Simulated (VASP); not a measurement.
# LuP (Pm-3m) in VASP: a series of runs, part 2 of 2

VASP 6.6.1. Earlier steps stand in the parts before.

**4. Single point, PBE, non-collinear spin, zero start, spin-orbit coupling**

The input, INCAR:

```
SYSTEM = LuP
PREC     = Accurate       ! precision mode
ENCUT    = 600            ! plane-wave cutoff, eV
EDIFF    = 1E-6           ! SCF threshold, eV
ISMEAR   = -1             ! smearing method
SIGMA    = 0.02           ! smearing width, eV
LREAL    = .FALSE.        ! projectors in reciprocal space
LASPH    = .TRUE.         ! aspherical terms in the spheres
NELM     = 200            ! most SCF steps
ALGO     = Normal         ! electronic algorithm
ISIF     = 2              ! what is computed and relaxed
LWAVE    = .FALSE.        ! write WAVECAR
LCHARG   = .FALSE.        ! write CHGCAR
MAGMOM   = 0 0 0 0 0 0    ! initial moments
LORBIT   = 11             ! projections on sites
LSORBIT  = .TRUE.         ! spin-orbit coupling
GGA_COMPAT= .FALSE.      
LORBMOM  = .TRUE.       
GGA      = PE             ! functional
NBANDS   = 42             ! bands
```

The input, KPOINTS:

```
regular mesh
0
G
  4 4 4
  0 0 0
```

The input, POSCAR:

```
LuP
1.0
    3.3927954296      0.0000000000      0.0000000000
    0.0000000000      3.3927954296      0.0000000000
    0.0000000000      0.0000000000      3.3927954296
Lu P
1 1
Direct
    0.0000000000      0.0000000000      0.0000000000
    0.5000000000      0.5000000000      0.5000000000
```

Potentials or basis: VASP PAW PBE potentials, release 64 (Lu, P).

Started as:

```console
cat potpaw_PBE.64/Lu/POTCAR potpaw_PBE.64/P/POTCAR > POTCAR
mpirun -np 1 vasp_ncl > vasp.out
```

OUTCAR:

```text
SYSTEM = LuP
   PREC = Accurate
   ENCUT = 600
   EDIFF = 1E-6
   ISMEAR = -1
   LREAL = .FALSE.
   LASPH = .TRUE.
   NELM = 200
   ISIF = 2
   LORBIT = 11
   LSORBIT = .TRUE.
   GGA = PE

 ion  position               nearest neighbor table
   1  0.000  0.000  0.000-   2 2.94   2 2.94   2 2.94   2 2.94   2 2.94   2 2.94   2 2.94   2 2.94

   2  0.500  0.500  0.500-   1 2.94   1 2.94   1 2.94   1 2.94   1 2.94   1 2.94   1 2.94   1 2.94

  LATTYP: Found a simple cubic cell.
 ALAT       =     3.3927954296

  Lattice vectors:

 A1 = (   3.3927954296,   0.0000000000,   0.0000000000)
 A2 = (   0.0000000000,   3.3927954296,   0.0000000000)
 A3 = (   0.0000000000,   0.0000000000,   3.3927954296)

Analysis of symmetry for initial positions (statically):
=====================================================================
 Subroutine PRICEL returns:
 Original cell was already a primitive cell.

 Routine SETGRP: Setting up the symmetry group for a
 simple cubic supercell.

 Subroutine GETGRP returns: Found 48 space group operations
 (whereof 48 operations were pure point group operations)
 out of a pool of 48 trial point group operations.

The static configuration has the point symmetry O_h .

Analysis of symmetry for dynamics (positions and initial velocities):
=====================================================================
 Subroutine PRICEL returns:
 Original cell was already a primitive cell.

 Routine SETGRP: Setting up the symmetry group for a
 simple cubic supercell.

 Subroutine GETGRP returns: Found 48 space group operations
 (whereof 48 operations were pure point group operations)
 out of a pool of 48 trial point group operations.

The dynamic configuration has the point symmetry O_h .

Analysis of structural, dynamic, and magnetic symmetry:
=====================================================================
 Subroutine PRICEL returns:
 Original cell was already a primitive cell.

 Routine SETGRP: Setting up the symmetry group for a
 simple cubic supercell.

 Subroutine GETGRP returns: Found 48 space group operations
 (whereof 48 operations were pure point group operations)
 out of a pool of 48 trial point group operations.

The overall configuration has the point symmetry O_h .

 Subroutine INISYM returns: Found 48 space group operations
 (whereof 48 operations are pure point group operations),
 and found     1 'primitive' translations

----------------------------------------------------------------------------------------

                                     Primitive cell

[... 586 lines left out ...]

  FORCE on cell =-STRESS in cart. coord.  units (eV):
  Direction    XX          YY          ZZ          XY          YZ          ZX
  --------------------------------------------------------------------------------------
  -------------------------------------------------------------------------------------
  Total        0.0057828      0.0057828      0.0057828      0.0000000      0.0000000     -0.0000000
  in kB        0.2372353      0.2372353      0.2372353      0.0000000      0.0000000     -0.0000000
  external PRESSURE =       0.2372353 kB  Pullay stress =       0.0000000 kB

 VOLUME and BASIS-vectors are now :
 -----------------------------------------------------------------------------
  energy-cutoff  :      600.00
  volume of cell :       39.05
      direct lattice vectors                 reciprocal lattice vectors
     3.392795430  0.000000000  0.000000000     0.294742203  0.000000000  0.000000000
     0.000000000  3.392795430  0.000000000     0.000000000  0.294742203  0.000000000
     0.000000000  0.000000000  3.392795430     0.000000000  0.000000000  0.294742203

 POSITION                                       TOTAL-FORCE (eV/Angst)
 -----------------------------------------------------------------------------------
      0.00000      0.00000      0.00000         0.000000      0.000000      0.000000
      1.69640      1.69640      1.69640         0.000000      0.000000      0.000000
 -----------------------------------------------------------------------------------
    total drift:                               -0.000000     -0.000000     -0.000000

  FREE ENERGIE OF THE ION-ELECTRON SYSTEM (eV)
  ---------------------------------------------------
  free  energy   TOTEN  =       -12.4770403427 eV

  energy  without entropy=      -12.4687533658  energy(sigma->0) =      -12.47289685

 orbital moment (x)

 # of ion     p       d       f       tot
 ------------------------------------------------
  1        -0.000  -0.000   0.000   0.000
  2         0.000   0.000   0.000   0.000
 ------------------------------------------------
           -0.000  -0.000   0.000   0.000

 orbital moment (y)

 # of ion     p       d       f       tot
 ------------------------------------------------
  1        -0.000   0.000  -0.000  -0.000
  2        -0.000   0.000   0.000  -0.000
 ------------------------------------------------
           -0.000   0.000  -0.000  -0.000

 orbital moment (z)

 # of ion     p       d       f       tot
 ------------------------------------------------
  1         0.000   0.000   0.000   0.000
  2         0.000   0.000   0.000   0.000
 ------------------------------------------------
            0.000   0.000   0.000   0.000

 Spin-Orbit-Coupling matrix elements

 Ion:    1  E_soc:     -1.4156708
 l=   1
     0.0000000    -0.2265996    -0.2265996
    -0.2265996     0.0000000    -0.2265996
    -0.2265996    -0.2265996     0.0000000
 l=   2
     0.0000000    -0.0006710     0.0000000    -0.0006710    -0.0028070
    -0.0006710     0.0000000    -0.0021052    -0.0006710    -0.0007017
     0.0000000    -0.0021052     0.0000000    -0.0021052     0.0000000
    -0.0006710    -0.0006710    -0.0021052     0.0000000    -0.0007017
    -0.0028070    -0.0007017     0.0000000    -0.0007017     0.0000000
 l=   3
     0.0000000    -0.0006046     0.0000000     0.0000000     0.0000000    -0.0006380    -0.0038479
    -0.0006046     0.0000000    -0.0010076     0.0000000    -0.0010076    -0.0016122    -0.0006046
     0.0000000    -0.0010076     0.0000000    -0.0025886    -0.0004075    -0.0010287     0.0000000
     0.0000000     0.0000000    -0.0025886     0.0000000    -0.0025886     0.0000000     0.0000000
     0.0000000    -0.0010076    -0.0004075    -0.0025886     0.0000000    -0.0010287     0.0000000
    -0.0006380    -0.0016122    -0.0010287     0.0000000    -0.0010287     0.0000000    -0.0006380
    -0.0038479    -0.0006046     0.0000000     0.0000000     0.0000000    -0.0006380     0.0000000

 Ion:    2  E_soc:     -0.0016105
 l=   1
     0.0000000    -0.0002684    -0.0002684
    -0.0002684     0.0000000    -0.0002684
    -0.0002684    -0.0002684     0.0000000
 l=   2
     0.0000000     0.0000000     0.0000000     0.0000000     0.0000000
     0.0000000     0.0000000     0.0000000     0.0000000     0.0000000
     0.0000000     0.0000000     0.0000000     0.0000000     0.0000000
     0.0000000     0.0000000     0.0000000     0.0000000     0.0000000
     0.0000000     0.0000000     0.0000000     0.0000000     0.0000000
 l=   3
     0.0000000     0.0000000     0.0000000     0.0000000     0.0000000     0.0000000     0.0000000
     0.0000000     0.0000000     0.0000000     0.0000000     0.0000000     0.0000000     0.0000000
     0.0000000     0.0000000     0.0000000     0.0000000     0.0000000     0.0000000     0.0000000
     0.0000000     0.0000000     0.0000000     0.0000000     0.0000000     0.0000000     0.0000000
     0.0000000     0.0000000     0.0000000     0.0000000     0.0000000     0.0000000     0.0000000
     0.0000000     0.0000000     0.0000000     0.0000000     0.0000000     0.0000000     0.0000000
     0.0000000     0.0000000     0.0000000     0.0000000     0.0000000     0.0000000     0.0000000

 total charge

# of ion       s       p       d       f       tot
--------------------------------------------------
    1        2.232   6.070   0.893  13.996  23.191
    2        1.037   1.490   0.000   0.000   2.528
--------------------------------------------------
tot          3.269   7.561   0.893  13.996  25.719

 magnetization (x)

# of ion       s       p       d       f       tot
--------------------------------------------------
    1       -0.000   0.000   0.000   0.000  -0.000
    2       -0.000   0.000   0.000   0.000  -0.000
--------------------------------------------------
tot         -0.000   0.000   0.000   0.000  -0.000

 magnetization (y)

# of ion       s       p       d       f       tot
--------------------------------------------------
    1       -0.000  -0.000   0.000   0.000  -0.000
    2        0.000   0.000   0.000   0.000   0.000
--------------------------------------------------
tot         -0.000   0.000   0.000   0.000  -0.000

 magnetization (z)

# of ion       s       p       d       f       tot
--------------------------------------------------
    1       -0.000  -0.000   0.000   0.000  -0.000
    2       -0.000   0.000   0.000   0.000   0.000
--------------------------------------------------
tot         -0.000  -0.000   0.000   0.000  -0.000
```

It took 72 s on 1 thread of Intel Xeon 8481C, shared host; peak memory 0.27 GiB.

What came out:

```
Free energy                                           : -12.4770 eV
Pressure                                              : 0.0 GPa
Net moment                                            : 0.00 μB per cell
Valence electrons inside the program's atomic spheres : Lu 23.19; P 2.53
```

Moments on the atoms (μB; x, y, z):
```
Lu  0.00 0.00 0.00
P   0.00 0.00 0.00
```

Caveat: the k points lie up to 0.46 Å⁻¹ apart; the structure was generated, so it needn't be the stable form of LuP.

**5. The runs side by side**

| spin | k mesh | gap on the mesh (eV) | pressure (GPa) |
| --- | --- | --- | --- |
| off | 4 × 4 × 4 | none | 0.2 |
| off | 6 × 6 × 6 | none | 1.2 |
| non-collinear, zero start, SOC | 4 × 4 × 4 | - | 0.0 |

Alike in all rows: task single point; level PBE; potentials or basis VASP PAW PBE potentials, release 64 (Lu, P); cell as given; cutoff (eV) 600; smearing fermi-dirac 0.02 eV.

Caveats: some runs use coarse meshes; the structure was generated, so it needn't be the stable form of LuP; spin-orbit coupling is left out, which moves the levels of the heavy elements (at least some runs); semilocal functionals underestimate gaps, and a narrow one can read as zero (at least some runs).

Total energies depend on the potentials used, so only differences within one code and one set of settings carry meaning.
